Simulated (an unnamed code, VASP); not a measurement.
# Two plane-wave programs on NaYBe

```
Na Be Y
1.0
     3.94111    0.00000    0.00000
    -1.97056    3.41310    0.00000
     0.00000    0.00000    9.23169
Na Be Y
2 2 2
Direct
  0.00000 0.00000 0.00000
  0.00000 0.00000 0.50000
  0.33330 0.66670 0.75000
  0.66660 0.33330 0.25000
  0.33330 0.66670 0.25000
  0.66660 0.33330 0.75000
```

Alike in both runs: task relaxation of cell and atoms; functional PBE; k mesh 10 × 10 × 4; no spin polarisation.

|  | VASP | unnamed code |
| --- | --- | --- |
| version | VASP 6.6.1 | unnamed code |
| potentials or method | VASP PAW PBE potentials, release 64 (Na_pv, Be, Y_sv) | PAW plane waves |
| plane-wave cutoff (eV) | 600 | 420 |
| occupations | fermi-dirac, width 0.1 eV | fermi-dirac |
| valence electrons in the cell | 40 | 44 |

```tsv
	VASP	unnamed code	unnamed code less VASP
relaxed volume (Å³/atom)	22.76	22.75	-0.004
relaxed cell length with the largest relative difference (Å)	5.883	5.890	+0.0073
energy change over the relaxation (meV/atom)	-707	-710	-3.5
```

The two sets of potentials don't hold the same shells in valence. The unnamed code warned: «structure_snapped_to_symmetry».

Time and hardware:

- unnamed code: 89 s of wall time on 2 threads of an Arm Neoverse V2, started by `dft run input.yaml --threads 2 --pin off --max-ram 3584MiB --backend cpu --events-out ev --progress --plain --runs-dir out`.

Each run was timed once on a host shared with other jobs, which can slow it. The unnamed code's time covers its whole relaxation, of 17 steps. The unnamed code was a development build. These times show the scale of the cost.
